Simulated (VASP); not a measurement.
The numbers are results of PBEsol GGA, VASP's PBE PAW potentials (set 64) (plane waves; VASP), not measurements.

VASP ran on this input.

File KPOINTS:
```
k-points along high-symmetry lines
10
Line-mode
Reciprocal
  0.000000   0.000000   0.000000 ! GAMMA
  0.000000   0.000000   0.500000 ! X

  0.000000   0.000000   0.500000 ! X
  0.250000   0.250000   0.250000 ! P

  0.250000   0.250000   0.250000 ! P
  0.000000   0.500000   0.000000 ! N

  0.000000   0.500000   0.000000 ! N
  0.000000   0.000000   0.000000 ! GAMMA

  0.000000   0.000000   0.000000 ! GAMMA
  0.500000   0.500000  -0.500000 ! M

  0.500000   0.500000  -0.500000 ! M
  0.356495   0.643505  -0.356495 ! S

 -0.356495   0.356495   0.356495 ! S_0
  0.000000   0.000000   0.000000 ! GAMMA

  0.000000   0.000000   0.500000 ! X
 -0.212990   0.212990   0.500000 ! R

  0.500000   0.500000  -0.212990 ! G
  0.500000   0.500000  -0.500000 ! M
```

### INCAR
```
SYSTEM = BPO4
PREC = Accurate
ENCUT = 520
EDIFF = 1E-7
NELM = 100
ALGO = Normal
LREAL = .FALSE.
LASPH = .TRUE.
ISMEAR = 0
SIGMA = 0.05
GGA = PS
LWAVE = .FALSE.
LCHARG = .FALSE.
LORBIT = 11
ICHARG = 11
```

POSCAR:
```
BPO4
1.0
 -2.1927217081   2.1927216294   3.3424759969
  2.1927217081  -2.1927216294   3.3424759969
  2.1927216294   2.1927217081  -3.3424759969
B P O
1 1 4
Cart
 -0.0000000393   2.1927216687   1.6712379985
  0.0000000000   0.0000000000   0.0000000000
  0.5963173599   1.1360308726   0.8481112472
  1.5964042695   1.0566908355   4.1905872441
  3.2494124649   0.5963174386  -0.8481112472
 -1.0566908355   1.5964042695   2.4943647497
```

POTCAR, in this order: B P O (PBE.64 set). Program: vasp_std. Read from the step before: CHGCAR.

Output

OUTCAR:
```
 ion  position               nearest neighbor table
   1  0.750  0.250  0.500-   4 1.47   6 1.47   5 1.47   3 1.47
   2  0.000  0.000  0.000-   5 1.54   3 1.54   4 1.54   6 1.54
   3  0.386  0.263  0.395-   1 1.47   2 1.54
   4  0.868  0.991  0.605-   1 1.47   2 1.54
   5  0.009  0.614  0.877-   1 1.47   2 1.54
   6  0.737  0.132  0.123-   1 1.47   2 1.54
  LATTYP: Found a body centered tetragonal cell.
 ALAT       =     4.3854433375
 C/A-ratio  =     1.5243503289
 Subroutine PRICEL returns:
 Original cell was already a primitive cell.
 Subroutine GETGRP returns: Found  4 space group operations
The static configuration has the point symmetry S_4 .
The dynamic configuration has the point symmetry S_4 .
 Subroutine INISYM returns: Found  4 space group operations
   k-points           NKPTS =     90   k-points in BZ     NKDIM =     90   number of bands    NBANDS=     20
   number of dos      NEDOS =    301   number of ions     NIONS =      6
   total plane-waves  NPLWV =  46656
   dimension x,y,z NGX =    36 NGY =   36 NGZ =   36
   dimension x,y,z NGXF=    72 NGYF=   72 NGZF=   72
   ions per type =               1   1   4
   PREC   = accura    normal or accurate (medium, high low for compatibility)
   ISTART =      0    job   : 0-new  1-cont  2-samecut
   ICHARG =     11    charge: 1-file 2-atom 10-const
   ISPIN  =      1    spin polarized calculation?
   LNONCOLLINEAR =      F non collinear calculations
   LSORBIT =      F    spin-orbit coupling
   INIWAV =      1    electr: 0-lowe 1-rand  2-diag
   ENCUT  =  520.0 eV  38.22 Ry    6.18 a.u.   8.48  8.48  8.48*2*pi/ulx,y,z
   NELM   =    100;   NELMIN=  2; NELMDL= -5     # of ELM steps
   EDIFF  = 0.1E-06   stopping-criterion for ELM
   LREAL  =      F    real-space projection
   NLSPLINE    = F    spline interpolate recip. space projectors
   LMAXMIX     =    2 max onsite mixed and CHGCAR
   VOSKOWN=      0    Vosko Wilk Nusair interpolation
   EDIFFG = 0.1E-05   stopping-criterion for IOM
   NSW    =      0    number of steps for IOM
   NBLOCK =      1;   KBLOCK =      1    inner block; outer block
   IBRION =     -1    ionic relax: 0-MD 1-quasi-New 2-CG
...
```

File OSZICAR:
```
       N       E                     dE             d eps       ncg     rms          rms(c)
DAV:   1     0.188601622571E+03    0.18860E+03   -0.17366E+04  3600   0.149E+03
DAV:   2    -0.381863709596E+02   -0.22679E+03   -0.21935E+03  5048   0.323E+02
DAV:   3    -0.478071918938E+02   -0.96208E+01   -0.95811E+01  4320   0.738E+01
DAV:   4    -0.479197898996E+02   -0.11260E+00   -0.11239E+00  4428   0.864E+00
DAV:   5    -0.479216982678E+02   -0.19084E-02   -0.19078E-02  4164   0.110E+00
DAV:   6    -0.479217513695E+02   -0.53102E-04   -0.53097E-04  4424   0.164E-01
DAV:   7    -0.479217528233E+02   -0.14538E-05   -0.14538E-05  4176   0.259E-02
DAV:   8    -0.479217528841E+02   -0.60820E-07   -0.60831E-07  3692   0.452E-03
   1 F= -.47921753E+02 E0= -.47921753E+02  d E =-.548705E-16
```

File OUTCAR:
```
 val. band max:        0.4956155187   @ k =   0.5000   0.5000  -0.5000

 cond. band min:       7.7941300826   @ k =   0.0000   0.0000   0.0000



 k-point     1 :       0.0000    0.0000    0.0000
  band No.  band energies     occupation
      1     -20.5754      2.00000
      2     -17.2335      2.00000
      3     -17.2335      2.00000
      4     -17.0330      2.00000
      5     -10.3707      2.00000
      6      -6.5521      2.00000
      7      -6.5521      2.00000
      8      -5.9195      2.00000
      9      -2.7538      2.00000
     10      -1.7682      2.00000
     11      -1.0258      2.00000
     12      -0.7300      2.00000
     13      -0.7300      2.00000
     14      -0.6028      2.00000
     15       0.3177      2.00000
     16       0.3177      2.00000
     17       7.7941      0.00000
     18       8.9005      0.00000
     19      11.0307      0.00000
     20      11.0310      0.00000

 k-point     2 :       0.0000    0.0000    0.0556
  band No.  band energies     occupation
      1     -20.5573      2.00000
      2     -17.2685      2.00000
      3     -17.2368      2.00000
      4     -17.0376      2.00000
      5     -10.3299      2.00000
      6      -6.5884      2.00000
      7      -6.5257      2.00000
      8      -5.8853      2.00000
      9      -2.7729      2.00000
     10      -1.7509      2.00000
     11      -1.0368      2.00000
     12      -0.7614      2.00000
     13      -0.7307      2.00000
     14      -0.6309      2.00000
     15       0.3156      2.00000
     16       0.3240      2.00000
     17       7.8772      0.00000
     18       8.9436      0.00000
     19      10.9794      0.00000
     20      11.0250      0.00000

 k-point     3 :       0.0000    0.0000    0.1111
  band No.  band energies     occupation
      1     -20.5038      2.00000
      2     -17.3687      2.00000
      3     -17.2461      2.00000
      4     -17.0525      2.00000
      5     -10.2111      2.00000
      6      -6.6835      2.00000
...
```

The density is held fixed in this step, so its total energy and stress have no physical meaning.

The compound is BPO4 in the sg82 structure. It was relaxed first.
